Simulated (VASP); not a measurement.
## A VASP 6.6.1 single-point calculation on SrHfO₃

INCAR

```
ENCUT = 520
MAGMOM = 1 -1 1 1 1
PREC = High
IBRION = -1
NSW = 0
LREAL = .FALSE.
NELM = 120
SIGMA = 0.02
NBANDS = 27
GGA = PE
EDIFF = 1E-7
ISMEAR = -1
ISPIN = 2
ISIF = 2
LCHARG = .FALSE.
LASPH = .TRUE.
LWAVE = .FALSE.
```

KPOINTS

```
KPOINTS created by Atomic Simulation Environment
0
Gamma
6 6 6
0 0 0
```

POSCAR

```
Sr Hf O
 1.0000000000000000
     4.1180616827296888    0.0000000000000000    0.0000000000000000
     0.0000000000000000    4.1180616827296888    0.0000000000000000
     0.0000000000000000    0.0000000000000000    4.1180616827296888
 Sr  Hf  O
   1   1   3
Cartesian
 -0.0000000000000000  0.0000000000000000  0.0000000000000000
  2.0590308413648448  2.0590308413648448  2.0590308413648448
  2.0590308413648448  2.0590308413648448 -0.0000000000000000
  2.0590308413648448 -0.0000000000000000  2.0590308413648448
  0.0000000000000000  2.0590308413648448  2.0590308413648448
```

The recommended PBE PAW datasets give the neutral cell 38 valence electrons.

Command

```
mpirun -np 1 vasp_std
```

Q: How does this run end, and what does it give?

A: It converged. Results: pressure 2.5 GPa; magnetic moment of the cell 0.00 μB.

OSZICAR

```
N       E                     dE             d eps       ncg     rms          rms(c)
DAV:   1     0.209938157246E+03    0.20994E+03   -0.20960E+04  2160   0.137E+03
DAV:   2    -0.374966298175E+02   -0.24743E+03   -0.24000E+03  2640   0.326E+02
DAV:   3    -0.485214051512E+02   -0.11025E+02   -0.10974E+02  2835   0.638E+01
DAV:   4    -0.488488096561E+02   -0.32740E+00   -0.32699E+00  3412   0.855E+00
DAV:   5    -0.488524167667E+02   -0.36071E-02   -0.36070E-02  2784   0.844E-01    0.663E+01
DAV:   6    -0.433200930035E+02    0.55323E+01   -0.32380E+01  2481   0.308E+01    0.551E+01
DAV:   7    -0.432765927635E+02    0.43500E-01   -0.17617E+00  2746   0.795E+00    0.345E+01
DAV:   8    -0.432681456297E+02    0.84471E-02   -0.31025E-01  2580   0.427E+00    0.826E+00
DAV:   9    -0.432600691432E+02    0.80765E-02   -0.68441E-02  2847   0.163E+00    0.163E+00
DAV:  10    -0.432586671608E+02    0.14020E-02   -0.67630E-03  2855   0.520E-01    0.694E-01
DAV:  11    -0.432588007445E+02   -0.13358E-03   -0.11255E-03  2777   0.217E-01    0.233E-01
DAV:  12    -0.432588668266E+02   -0.66082E-04   -0.11264E-04  2758   0.702E-02    0.544E-02
DAV:  13    -0.432588895121E+02   -0.22685E-04   -0.18681E-05  2903   0.271E-02    0.284E-02
DAV:  14    -0.432588993711E+02   -0.98590E-05   -0.82650E-06  3244   0.176E-02    0.257E-02
DAV:  15    -0.432589019238E+02   -0.25527E-05   -0.22875E-06  3008   0.943E-03    0.661E-03
DAV:  16    -0.432589023494E+02   -0.42557E-06   -0.55133E-07  2704   0.481E-03    0.143E-02
DAV:  17    -0.432589020649E+02    0.28444E-06   -0.13487E-07  2260   0.249E-03    0.517E-03
DAV:  18    -0.432589020268E+02    0.38163E-07   -0.28992E-08  1398   0.106E-03
   1 F= -.43258902E+02 E0= -.43258902E+02  d E =-.339472E-11  mag=    -0.0000
```

On sound settings PBE gives a gap of 3.77 eV on its mesh and a pressure of 2.5 GPa for the intended cell.

Run time: the VASP run behind this (5 atoms in its input) took 79 s (wall time) on one MPI rank of Intel Xeon Platinum 8488C. The host was shared with other jobs, which can slow a run.
